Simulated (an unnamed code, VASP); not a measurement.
## InGaAsP (InP/GaAs(110) interface) in two plane-wave programs

Aim: how closely do two programs agree when they are given the same cell, functional and k mesh? Of the first pair: The structure shown is the start of the unnamed-code relaxation below; VASP solves that cell, so the two are compared at the walk's first step.

Main program and level: unnamed code; plane waves, with VASP 6.6.1 beside it; PBE.

## (1) The starting structure

The cell holds 32 atoms: 8 In, 8 P, 8 Ga and 8 As. Cell: a = 4.150 Å, b = 5.869 Å, c = 33.135 Å, α = 90.0°, β = 90.0°, γ = 90.0°. The structure's axis is c.

## (2) the unnamed code: relaxation, PBE

The unnamed code runs on its default PAW (the set named soft_2) files.

The two programs are compared at the cell with which this relaxation starts, whose forces are those of its first step.

The input, input.yaml:

```yaml
crystal:
  lattice:
    - [4.1500096988, 0.0, 0.0]
    - [0.0, 5.869, 0.0]
    - [0.0, 0.0, 33.1354212962]
  atoms:
    - { symbol: In, position: [0.0, 0.002249011, 0.0] }
    - { symbol: P, position: [0.5, 0.747750989, 0.0] }
    - { symbol: In, position: [0.5, 0.502249011, 0.0642743063] }
    - { symbol: P, position: [0.0, 0.247750989, 0.0642743063] }
    - { symbol: In, position: [0.0, 0.002249011, 0.1285486125] }
    - { symbol: P, position: [0.5, 0.747750989, 0.1285486125] }
    - { symbol: In, position: [0.5, 0.502249011, 0.1928229188] }
    - { symbol: P, position: [0.0, 0.247750989, 0.1928229188] }
    - { symbol: In, position: [0.0, 0.002249011, 0.257097225] }
    - { symbol: P, position: [0.5, 0.747750989, 0.257097225] }
    - { symbol: In, position: [0.5, 0.502249011, 0.3213715313] }
    - { symbol: P, position: [0.0, 0.247750989, 0.3213715313] }
    - { symbol: In, position: [0.0, 0.002249011, 0.3856458375] }
    - { symbol: P, position: [0.5, 0.747750989, 0.3856458375] }
    - { symbol: In, position: [0.5, 0.502249011, 0.4499201438] }
    - { symbol: P, position: [0.0, 0.247750989, 0.4499201438] }
    - { symbol: Ga, position: [0.0, 0.998206496, 0.5124201438] }
    - { symbol: As, position: [0.5, 0.751793504, 0.5124201438] }
    - { symbol: Ga, position: [0.5, 0.498206496, 0.5731458375] }
    - { symbol: As, position: [0.0, 0.251793504, 0.5731458375] }
    - { symbol: Ga, position: [0.0, 0.998206496, 0.6338715313] }
    - { symbol: As, position: [0.5, 0.751793504, 0.6338715313] }
    - { symbol: Ga, position: [0.5, 0.498206496, 0.694597225] }
    - { symbol: As, position: [0.0, 0.251793504, 0.694597225] }
    - { symbol: Ga, position: [0.0, 0.998206496, 0.7553229188] }
    - { symbol: As, position: [0.5, 0.751793504, 0.7553229188] }
    - { symbol: Ga, position: [0.5, 0.498206496, 0.8160486125] }
    - { symbol: As, position: [0.0, 0.251793504, 0.8160486125] }
    - { symbol: Ga, position: [0.0, 0.998206496, 0.8767743063] }
    - { symbol: As, position: [0.5, 0.751793504, 0.8767743063] }
    - { symbol: Ga, position: [0.5, 0.498206496, 0.9375] }
    - { symbol: As, position: [0.0, 0.251793504, 0.9375] }
hamiltonian:
  xc: pbe
kpoints:
  mp_grid: { grid: [8, 6, 1] }
scf:
  occupations: { method: fermi_dirac, width: 0.01 }
  convergence: { dr2_threshold: 1.0e-09 }
output:
  eigenvalues: true
  write_potential: true
  write_density: true
  volumetric_format: npy
  elf: true
relax:
  cell: { fix: [a, b, alpha, beta, gamma] }
  f_tol: 0.01
  max_steps: 40
checkpoint:
  write: pbe.run
  compress: false
  write_wavefunctions: false
```

Run with:

```bash
> dft run input.yaml --threads 8 --pin off --max-ram 16384MiB --backend cpu --events-out ev --progress --plain --runs-dir out
```

Numbers of over 12 decimals in the logs are rounded to 6 here.

The log of the run:

```text
Engine: dft, x86_64-unknown-linux-gnu
Pseudopotentials: kind: paw
Pseudopotential: In, paw, valence charge 13, recommended cutoff 420 eV (normal), In.paw
Pseudopotential: P, paw, valence charge 5, recommended cutoff 420 eV (normal), P.paw
Pseudopotential: Ga, paw, valence charge 13, recommended cutoff 420 eV (normal), Ga.paw
Pseudopotential: As, paw, valence charge 15, recommended cutoff 420 eV (normal), As.paw
Functional definition: PBE
  parameter kappa = 0.804
  parameter beta = 0.066725
  exchange = pbe_x(kappa = kappa, mu = beta*pi^2/3)
  correlation = pbe_c(beta = beta)
Crystal: 32 atoms, lattice volume = 807.060 Å³
Basis set: ecut = 420 eV, 15629 PW (Γ), exchange–correlation on 60×80×450 points (8 copies of the dense FFT grid, shifted against one another)
Bands: 221, of which v1, the nominal top of the filled ones, is band 184 counted from 1 (183 counted from 0)
Symmetry: 4 space group operations
Space group: Pmn21 (ITA 31), of the structure as read, at distance tolerance 9.3e-5 Å
k-points: 20 of 48 (time reversal used)
Non-local potential: In, projectors of the file, l = 0: 2, l = 1: 2, l = 2: 2, l = 3: 2
Non-local potential: P, projectors of the file, l = 0: 2, l = 1: 2, l = 2: 2
Non-local potential: Ga, projectors of the file, l = 0: 2, l = 1: 2, l = 2: 3, l = 3: 1
Non-local potential: As, projectors of the file, l = 0: 2, l = 1: 2, l = 2: 3, l = 3: 1
PAW form: soft (Blöchl's): semilocal exchange-correlation on the pseudo side does not see the compensation charge
PAW one-centre angular grid: In, 590 points (default); XC on 64 Gauss nodes
PAW one-centre angular grid: P, 110 points (default); XC on 64 Gauss nodes
PAW one-centre angular grid: Ga, 590 points (default); XC on 64 Gauss nodes
PAW one-centre angular grid: As, 590 points (default); XC on 64 Gauss nodes
Initial density: superposition of atomic densities (neutral atoms: chi_scale 0, normalization atom), corrected by the library's trained network
Initial wavefunctions: pseudopotential atomic-orbital guess
Functional: x = pbe(κ = 0.804, μ = 0.219515), c = pbe(β = 0.066725)
SCF iter   1: F=—  HF=-119950.570191 eV  |F-HF|=—  |Δ(HF+E_count)|=         —  Δρ=1.80e-3  dr2=8.31e-2  ethr=1.77e-3  ⟨swp⟩=7.2  Hψ=18081  notcnv=0  defer=102
preconditioner: auto → Resta (q_TF=auto, 2.394 Å⁻¹)  ε∞=3.7  [insulator: Δε(μ)=0.173 eV  Ē_g=13.601 eV  σ=0.010 eV  W_gap=1.00  n_scr=190 (ndim 8)  ℏωp=22.2 eV  f_vac=0.066  D(μ)=0.00/eV (n_scr^D=0)  ε∞_Penn≈3.7]
SCF iter   2: F=—  HF=-119950.537253 eV  |F-HF|=—  |Δ(HF+E_count)|=   3.29e-2  Δρ=1.01e-3  dr2=1.96e-2  ethr=2.26e-5  ⟨swp⟩=3.0  Hψ=7845  notcnv=0  defer=615
SCF iter   3: F=—  HF=-119950.535508 eV  |F-HF|=—  |Δ(HF+E_count)|=   1.74e-3  Δρ=4.64e-4  dr2=7.19e-3  ethr=5.33e-6  ⟨swp⟩=3.8  Hψ=7325  notcnv=0  defer=617
SCF iter   4: F=—  HF=-119950.535769 eV  |F-HF|=—  |Δ(HF+E_count)|=   2.61e-4  Δρ=2.03e-4  dr2=9.33e-4  ethr=1.95e-6  ⟨swp⟩=3.0  Hψ=4730  notcnv=0  defer=617
SCF iter   5: F=—  HF=-119950.536207 eV  |F-HF|=—  |Δ(HF+E_count)|=   4.38e-4  Δρ=1.33e-4  dr2=3.67e-4  ethr=2.53e-7  ⟨swp⟩=2.9  Hψ=7007  notcnv=0  defer=617
SCF iter   6: F=—  HF=-119950.536183 eV  |F-HF|=—  |Δ(HF+E_count)|=   2.40e-5  Δρ=3.80e-5  dr2=1.54e-5  ethr=9.96e-8  ⟨swp⟩=2.1  Hψ=6788  notcnv=0  defer=615
SCF iter   7: F=—  HF=-119950.536148 eV  |F-HF|=—  |Δ(HF+E_count)|=   3.53e-5  Δρ=1.32e-5  dr2=1.64e-6  ethr=4.19e-9  ⟨swp⟩=3.0  Hψ=7026  notcnv=0  defer=615
SCF iter   8: F=—  HF=-119950.536151 eV  |F-HF|=—  |Δ(HF+E_count)|=   3.21e-6  Δρ=4.10e-6  dr2=6.51e-7  ethr=4.45e-10  ⟨swp⟩=2.5  Hψ=7552  notcnv=0  defer=615
SCF iter   9: F=—  HF=-119950.536151 eV  |F-HF|=—  |Δ(HF+E_count)|=   1.66e-7  Δρ=1.52e-6  dr2=3.25e-8  ethr=1.77e-10  ⟨swp⟩=2.0  Hψ=7487  notcnv=0  defer=615
SCF iter  10: F=—  HF=-119950.536151 eV  |F-HF|=—  |Δ(HF+E_count)|=   2.83e-8  Δρ=5.19e-7  dr2=4.53e-9  ethr=8.84e-12  ⟨swp⟩=2.7  Hψ=6916  notcnv=0  defer=615
SCF iter  11: F=-119950.536151 eV  HF=-119950.536151 eV  |F-HF|=7.13e-10  |Δ(HF+E_count)|=   6.34e-9  Δρ=2.15e-7  dr2=5.67e-10  ethr=1.00e-12  ⟨swp⟩=15.6  Hψ=32092  notcnv=0
SCF 1 converged in 11 iterations: F = -119950.536151 eV  dr2 = 5.67e-10
  greatest PAW one-centre occupation: 0.999 electrons in one spin orbital (limit 2), on the As atom at site 23 (counted from 0), in its partial waves of l = 2
relax step   1: F+E_penalty+E_count = -119950.53615146 eV  Δ(F+E_penalty+E_count) = +0.000e0 eV  max|allowed force component| = 7.676e-1 eV/Å  Δτ_max = 0.0000 Å  P = -0.199 GPa  Ω = 807.060 Å³  fix = [a, b, alpha, beta, gamma]  reactions: a -0.375, b -0.327 GPa  (11 SCF iters, accepted)
Crystal: 32 atoms, lattice volume = 807.589 Å³
Basis set: ecut = 420 eV, 15657 PW (Γ), exchange–correlation on 60×80×450 points (8 copies of the dense FFT grid, shifted against one another)
Initial density: handed on by an earlier stage of this run
[...]
k-point 2: bands = [... 180 lower, 6.1424, 6.1666, 6.2260, 6.2615, 7.9898, 8.0084, 8.4149, 8.4201, ... 33 higher]
  k-point 19: bands = [... 180 lower, 5.9163, 5.9163, 5.9630, 5.9630, 7.9923, 7.9923, 8.7707, 8.7707, ... 33 higher]
--- Relaxed structure (5 steps of the walk, 5 accepted, 1 SCFs on fresh bases) ---
  F+E_penalty+E_count = -119950.79174344 eV   max|allowed force component| = 1.828e-3 eV/Å   (the final SCF, on the basis selected at the relaxed cell)
  cell:  # Å, volume = 806.1483 Å³
    - [4.1500096988, 0, 0]
    - [0, 5.869, 0]
    - [0, 0, 33.097999]
  atoms:
    - { symbol: In, position: [0, -0.00990728, -7.794287410465217e-5] }
    - { symbol: P, position: [0.5, 0.731974, -0.00135274] }
    - { symbol: In, position: [0.5, 0.486787, 0.063472] }
    - { symbol: P, position: [-1.4556301051531247e-19, 0.231882, 0.064603] }
    - { symbol: In, position: [-1.335447474959559e-19, -0.013664, 0.128850] }
    - { symbol: P, position: [0.5, 0.731768, 0.128057] }
    - { symbol: In, position: [0.5, 0.486391, 0.192456] }
    - { symbol: P, position: [-1.2001072885763128e-19, 0.231976, 0.193094] }
    - { symbol: In, position: [-1.6249334424498783e-19, -0.013609, 0.257464] }
    - { symbol: P, position: [0.5, 0.731976, 0.256826] }
    - { symbol: In, position: [0.5, 0.486336, 0.321070] }
    - { symbol: P, position: [-2.179358061000579e-19, 0.231768, 0.321863] }
    - { symbol: In, position: [-3.555230000575937e-19, -0.013213, 0.386448] }
    - { symbol: P, position: [0.5, 0.731882, 0.385317] }
    - { symbol: In, position: [0.5, 0.490093, 0.449998] }
    - { symbol: P, position: [-5.995689519967803e-19, 0.231974, 0.451273] }
    - { symbol: Ga, position: [2.0127853656949768e-19, 1.011094, 0.511966] }
    - { symbol: As, position: [0.5, 0.769113, 0.513572] }
    - { symbol: Ga, position: [0.5, 0.513355, 0.573630] }
    - { symbol: As, position: [2.6843369231460287e-19, 0.267556, 0.572540] }
    - { symbol: Ga, position: [1.9673465626035648e-19, 1.013649, 0.633428] }
    - { symbol: As, position: [0.5, 0.767247, 0.634167] }
    - { symbol: Ga, position: [0.5, 0.513644, 0.694875] }
    - { symbol: As, position: [1.3715685413526947e-19, 0.267134, 0.694288] }
    - { symbol: Ga, position: [1.2315136842166647e-19, 1.013644, 0.755045] }
    - { symbol: As, position: [0.5, 0.767134, 0.755632] }
    - { symbol: Ga, position: [0.5, 0.513649, 0.816492] }
    - { symbol: As, position: [1.3079045461655022e-19, 0.267247, 0.815754] }
    - { symbol: Ga, position: [2.1453530571074972e-19, 1.013355, 0.876290] }
    - { symbol: As, position: [0.5, 0.767556, 0.877380] }
    - { symbol: Ga, position: [0.5, 0.511094, 0.937954] }
    - { symbol: As, position: [5.106528296554315e-19, 0.269113, 0.936348] }
```

Wall time 13 min (8 threads of Intel Xeon at 2.70GHz, shared host); peak memory 7.3 GiB.

## (3) VASP: single point, PBE, start cell, pair 1

The same cell, functional, mesh and smearing now go to VASP, with its own data sets.

Lines of VASP's logs that name or quote its potential files are left out.

The input, INCAR:

```
SYSTEM = InGaAsP
PREC = Accurate
ENCUT = 400
EDIFF = 1E-06
NELM = 120
ISMEAR = -1
SIGMA = 0.01
LREAL = Auto
ALGO = Normal
GGA = PE
NBANDS = 168
LORBIT = 11
LWAVE = .FALSE.
LCHARG = .FALSE.
ISIF = 2
LASPH = .TRUE.
GGA_COMPAT = .FALSE.
EFERMI = MIDGAP
KPAR = 4
```

The input, POSCAR:

```
InGaAsP
1.0
    4.1500100000      0.0000000000      0.0000000000
    0.0000000000      5.8690000000      0.0000000000
    0.0000000000      0.0000000000     33.1354210000
In P Ga As
8 8 8 8
Direct
    0.0000000000      0.0022489351      0.0000000000
    0.5000000000      0.5022489351      0.0642743154
    0.0000000000      0.0022489351      0.1285486157
    0.5000000000      0.5022489351      0.1928229311
    0.0000000000      0.0022489351      0.2570972314
    0.5000000000      0.5022489351      0.3213715468
    0.0000000000      0.0022489351      0.3856458471
    0.5000000000      0.5022489351      0.4499201625
    0.5000000000      0.7477510649      0.0000000000
    0.0000000000      0.2477510649      0.0642743154
    0.5000000000      0.7477510649      0.1285486157
    0.0000000000      0.2477510649      0.1928229311
    0.5000000000      0.7477510649      0.2570972314
    0.0000000000      0.2477510649      0.3213715468
    0.5000000000      0.7477510649      0.3856458471
    0.0000000000      0.2477510649      0.4499201625
    0.0000000000      0.9982065088      0.5124201531
    0.5000000000      0.4982065088      0.5731458490
    0.0000000000      0.9982065088      0.6338715298
    0.5000000000      0.4982065088      0.6945972408
    0.0000000000      0.9982065088      0.7553229217
    0.5000000000      0.4982065088      0.8160486327
    0.0000000000      0.9982065088      0.8767743135
    0.5000000000      0.4982065088      0.9375000094
    0.5000000000      0.7517934912      0.5124201531
    0.0000000000      0.2517934912      0.5731458490
    0.5000000000      0.7517934912      0.6338715298
    0.0000000000      0.2517934912      0.6945972408
    0.5000000000      0.7517934912      0.7553229217
    0.0000000000      0.2517934912      0.8160486327
    0.5000000000      0.7517934912      0.8767743135
    0.0000000000      0.2517934912      0.9375000094
```

The input, KPOINTS:

```
Automatic mesh
0
Gamma
8 6 1
0 0 0
```

PAW data sets: In_d, P, Ga_d and As (PBE family, release 64).

Run with:

```bash
> mpirun -np 4 vasp_std
```

The log of the run:

```text
[banner, memory and clock lines left out]
running    4 mpi-ranks, on    1 nodes
[...]
LDA part: xc-table for (Slater+PW92), standard interpolation
 POSCAR, INCAR and KPOINTS ok, starting setup
[...]
entering main loop
       N       E                     dE             d eps       ncg     rms          rms(c)
DAV:   1     0.316472069725E+04    0.31647E+04   -0.10223E+05  6728   0.185E+03
DAV:   2     0.579201521761E+03   -0.25855E+04   -0.25205E+04  6896   0.548E+02
DAV:   3    -0.526680127493E+02   -0.63187E+03   -0.59436E+03  7872   0.236E+02
DAV:   4    -0.131911313936E+03   -0.79243E+02   -0.76971E+02  8360   0.746E+01
[...]
DAV:  15    -0.133076187784E+03   -0.47798E-05   -0.55004E-05  9776   0.581E-02    0.163E-02
DAV:  16    -0.133076191186E+03   -0.34017E-05   -0.20951E-05  7192   0.191E-02    0.904E-03
DAV:  17    -0.133076191521E+03   -0.33502E-06   -0.28041E-06  5312   0.154E-02
   1 F= -.13307619E+03 E0= -.13307619E+03  d E =-.447603E-05
```

OUTCAR, selected parts (step 3):

```text
  Total       -2.1919889     -1.9096341      0.3072838      0.0000000      0.0000000      0.0000000
  in kB       -4.3515421     -3.7910106      0.6100205      0.0000000      0.0000000      0.0000000
  external PRESSURE =      -2.5108440 kB  Pullay stress =       0.0000000 kB

 POSITION                                       TOTAL-FORCE (eV/Angst)
 -----------------------------------------------------------------------------------
      0.00000      0.01320      0.00000         0.000000     -0.493253      0.725277
      2.07500      2.94770      2.12976         0.000000      0.006120     -0.002988
      0.00000      0.01320      4.25951         0.000000      0.010266     -0.002017
      2.07500      2.94770      6.38927         0.000000     -0.002265      0.001489
      0.00000      0.01320      8.51903         0.000000     -0.002265     -0.001489
      2.07500      2.94770     10.64878         0.000000      0.010266      0.002017
      0.00000      0.01320     12.77854         0.000000      0.006120      0.002988
      2.07500      2.94770     14.90829         0.000000     -0.493253     -0.725277
      2.07500      4.38855      0.00000         0.000000     -0.554466     -0.581891
      0.00000      1.45405      2.12976         0.000000     -0.040141      0.048920
      2.07500      4.38855      4.25951         0.000000     -0.002927      0.002509
      0.00000      1.45405      6.38927         0.000000     -0.000558      0.004651
      2.07500      4.38855      8.51903         0.000000     -0.000558     -0.004651
      0.00000      1.45405     10.64878         0.000000     -0.002927     -0.002509
[...]
-----------------------------------------------------------------------------------
    total drift:                                0.000000     -0.017405     -0.000009

  FREE ENERGIE OF THE ION-ELECTRON SYSTEM (eV)
  ---------------------------------------------------
  free  energy   TOTEN  =      -133.0761915212 eV

  energy  without entropy=     -133.0761870451  energy(sigma->0) =     -133.07618928

[... 3 further parts left out ...]
[key lines of the parts left out:]
E-fermi :   4.1641
```

The run ends at a pressure of -0.25 GPa, with forces up to 1.0 eV/Å.

## (4) Side by side

Known differences besides the potentials themselves: the data sets hold 368 valence electrons in the unnamed code (on its default PAW (the set named soft_2) files) and 288 in VASP; the cutoff is 420 eV in the unnamed code and 400 eV in VASP (PREC = Accurate, projectors in real space). Total energies have different zeros and are not compared.

Forces on 9 of the 32 atoms, those with the largest forces and the largest differences (eV/Å; atoms numbered as in POSCAR):

| atom | unnamed code x, y, z | VASP x, y, z |
| --- | --- | --- |
| In1 | 0.000, -0.486, 0.716 | 0.000, -0.493, 0.725 |
| In8 | 0.000, -0.486, -0.716 | 0.000, -0.493, -0.725 |
| P9 | 0.000, -0.559, -0.587 | 0.000, -0.554, -0.582 |
| P16 | 0.000, -0.559, 0.587 | 0.000, -0.554, 0.582 |
| Ga24 | 0.000, 0.335, 0.518 | 0.000, 0.340, 0.527 |
| As25 | 0.000, 0.708, 0.768 | 0.000, 0.705, 0.762 |
| As26 | 0.000, 0.047, -0.060 | 0.000, 0.050, -0.073 |
| As31 | 0.000, 0.047, 0.060 | 0.000, 0.050, 0.073 |
| As32 | 0.000, 0.708, -0.768 | 0.000, 0.705, -0.762 |

The forces differ by 3.3 meV/Å r.m.s., which is 1.4 % of the r.m.s. force of 0.246 eV/Å (both taken over all components).

## (5) the unnamed code: relaxation, PBE

This run makes the geometry at which the two programs are then compared. The cell compared in this pair holds 806.15 Å³, against 807.06 Å³ for the pair before.

The structure compared here is the end of the unnamed-code relaxation.

This is the run of step 2 again, met here at its other cell.

(Continued in part 2 of 2.)

[Lines on the potential files, build, host, timing and source positions are cut from VASP's logs without a mark.]

[Logs are printed without paths, hosts, clocks, repeated set-up lines and the standing remarks that a program may print on its own settings, such as how far it seeks lower states.]

[Hosts, paths, dates, database ids (printed as entryN), source tags and the programs' standing remarks are cut or masked in the printed files.]

[VASP runs that did not converge can be left out without a line of their own.]
